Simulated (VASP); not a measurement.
Runs of VASP 6.6.1 on BAu. Symmetry: P-6m2, No. 187, hexagonal system. The conventional cell has a = 3.237 Å, b = 3.237 Å, c = 2.849 Å, α = 90.00°, β = 90.00°, γ = 120.00°. B (site symmetry -6m2) is surrounded by 6 Au at 2.35 Å. Au (site symmetry -6m2) has 6 B at 2.35 Å as nearest neighbours. The cell was built by a generator and needn't be a form met in nature.

| task | level | spin | cell | k mesh | cutoff (eV) | smearing | mesh quality | gap on the mesh (eV) | pressure (GPa) | relaxed volume (Å³/atom) |
| --- | --- | --- | --- | --- | --- | --- | --- | --- | --- | --- |
| single point | PBE | off | as given | 9 × 9 × 9 | 520 | fermi-dirac 0.05 eV | not flagged | none | -0.3 | - |
| relaxation of cell and atoms | RPBE | off | relaxed | 9 × 9 × 9 | 600 | gaussian 0.05 eV | not flagged | none | -0.1 | (a) |
| relaxation of the atoms | revPBE | non-collinear, random start, SOC | atoms relaxed from: cell strained at random at fixed volume | 5 × 5 × 5 | 500 | gaussian 0.1 eV | coarse | - | 1.0 | - |
| relaxation of cell and atoms | PBE | off | relaxed | 9 × 9 × 9 | 600 | gaussian 0.05 eV | not flagged | none | 0.0 | 12.90 |

Alike in all rows: potentials or basis VASP PAW PBE potentials, release 64 (B, Au).

Q: Estimate the missing entries.

A: (a) 13.17.

Caveats: some runs use coarse meshes; the PAW data sets were made with another functional, which shifts forces and pressure a little (some runs).

A k mesh can miss the band edges, and rows without SOC leave out spin-orbit coupling on Au.

A gap of «none» marks a metal or a gap under the smearing width.

Wall time of the runs with 2 atoms in the input: PBE single point, 47 s; PBE cell relaxation, 1.7 min; RPBE cell relaxation, 2.7 min; revPBE relaxation with spin-orbit coupling, 5.1 min. They ran on one MPI rank of Intel Xeon Platinum 8375C (Ice Lake). Launch command of the longest: `mpirun -np 1 vasp_ncl > vasp.out`. The times give a sense of scale, and aren't a controlled comparison. The hosts were shared with other jobs, which can slow a run.
